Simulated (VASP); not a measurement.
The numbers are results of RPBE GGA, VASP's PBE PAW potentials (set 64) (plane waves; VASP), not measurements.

A VASP calculation is set up with these files.

**INCAR**
```
! general
SYSTEM =Sc
PREC   =Accurate
ENCUT  =520   ! plane-wave cut-off (eV)
LREAL  =.False.
LASPH  =.True.
ICHARG =11   ! fixed density

! electronic loop
EDIFF  =1E-7   ! SCF stop (eV)
NELM   =100   ! most electronic steps
ALGO   =Normal
LMAXMIX=4   ! l cut-off of mixed one-centre charges

! smearing
ISMEAR =0   ! Gaussian
SIGMA  =0.05

! functional
GGA    =RP   ! RPBE

! output
LWAVE  =.False.
LCHARG =.False.
LORBIT =11   ! lm-projected
```

### KPOINTS
```
k-points along high-symmetry lines
10
Line-mode
Reciprocal
  0.000000   0.000000   0.000000 ! GAMMA
  0.000000   0.500000   0.000000 ! M

  0.000000   0.500000   0.000000 ! M
 -0.333333   0.666667   0.000000 ! K

 -0.333333   0.666667   0.000000 ! K
  0.000000   0.000000   0.000000 ! GAMMA

  0.000000   0.000000   0.000000 ! GAMMA
  0.000000   0.000000   0.500000 ! A

  0.000000   0.000000   0.500000 ! A
  0.000000   0.500000   0.500000 ! L

  0.000000   0.500000   0.500000 ! L
 -0.333333   0.666667   0.500000 ! H

 -0.333333   0.666667   0.500000 ! H
  0.000000   0.000000   0.500000 ! A

  0.000000   0.500000   0.500000 ! L
  0.000000   0.500000   0.000000 ! M

 -0.333333   0.666667   0.500000 ! H
 -0.333333   0.666667   0.000000 ! K
```

File POSCAR:
```
Sc
3.3608520
  0.5000000007  -0.8660253781   0.0000000000
  0.5000000007   0.8660253781   0.0000000000
  0.0000000000   0.0000000000   1.5570655060
Sc
2
Cartesian
  0.5000000007   0.2886757034   0.3892663765
  0.5000000007  -0.2886757034   1.1677991295
```

POTCAR, in this order: Sc_sv (PBE.64 set). Program: vasp_std. Read from the step before: CHGCAR.

The resulting files:

### OSZICAR
```
       N       E                     dE             d eps       ncg     rms          rms(c)
DAV:   1     0.397909576874E+03    0.39791E+03   -0.11353E+04  2708   0.157E+03
DAV:   2     0.914814906184E+01   -0.38876E+03   -0.38411E+03  3467   0.660E+02
DAV:   3    -0.114310337474E+02   -0.20579E+02   -0.19636E+02  4419   0.180E+02
DAV:   4    -0.120177262931E+02   -0.58669E+00   -0.49687E+00  4145   0.234E+01
DAV:   5    -0.120310725226E+02   -0.13346E-01   -0.13315E-01  4554   0.347E+00
DAV:   6    -0.120312024280E+02   -0.12991E-03   -0.12990E-03  4239   0.389E-01
DAV:   7    -0.120312058894E+02   -0.34614E-05   -0.34612E-05  4533   0.626E-02
DAV:   8    -0.120312059870E+02   -0.97547E-07   -0.97675E-07  4203   0.105E-02
   1 F= -.12031206E+02 E0= -.12028003E+02  d E =-.640647E-02
```

File OUTCAR:
```
 val. band max:        3.6079244692   @ k =   0.0000   0.5000   0.4444

 cond. band min:       3.6246466094   @ k =   0.0000   0.3333   0.0000



 k-point     1 :       0.0000    0.0000    0.0000
  band No.  band energies     occupation
      1     -46.0847      2.00000
      2     -46.0253      2.00000
      3     -24.8107      2.00000
      4     -24.5192      2.00000
      5     -24.5191      2.00000
      6     -24.4607      2.00000
      7     -24.4607      2.00000
      8     -24.4326      2.00000
      9      -1.4844      2.00000
     10       2.0038      2.00000
     11       4.0798      0.00000
     12       5.1383      0.00000
     13       5.1387      0.00000
     14       5.3858      0.00000
     15       5.5640      0.00000

 k-point     2 :       0.0000    0.0556    0.0000
  band No.  band energies     occupation
      1     -46.0835      2.00000
      2     -46.0249      2.00000
      3     -24.8072      2.00000
      4     -24.5257      2.00000
      5     -24.5215      2.00000
      6     -24.4677      2.00000
      7     -24.4616      2.00000
      8     -24.4343      2.00000
      9      -1.4195      2.00000
     10       2.0579      2.00000
     11       4.0257      0.00000
     12       5.0064      0.00000
     13       5.1846      0.00000
     14       5.4816      0.00000
     15       5.5305      0.00000

 k-point     3 :       0.0000    0.1111    0.0000
  band No.  band energies     occupation
      1     -46.0800      2.00000
      2     -46.0238      2.00000
      3     -24.7969      2.00000
      4     -24.5448      2.00000
      5     -24.5281      2.00000
      6     -24.4877      2.00000
      7     -24.4641      2.00000
      8     -24.4392      2.00000
      9      -1.2273      2.00000
     10       2.2129      2.00000
     11       3.8828      0.00000
     12       4.7587      0.00000
     13       5.3212      0.00000
     14       5.4042      0.00000
     15       5.6486      0.00000

...
```

The density is held fixed in this step and the k-points lie only on lines, so its total energy and stress have no physical meaning. Sc is a metal: the small distance between the printed "val. band max" and "cond. band min" comes from the finite set of k-points and is no band gap.

The compound is Sc in the hcp structure. It was relaxed first.
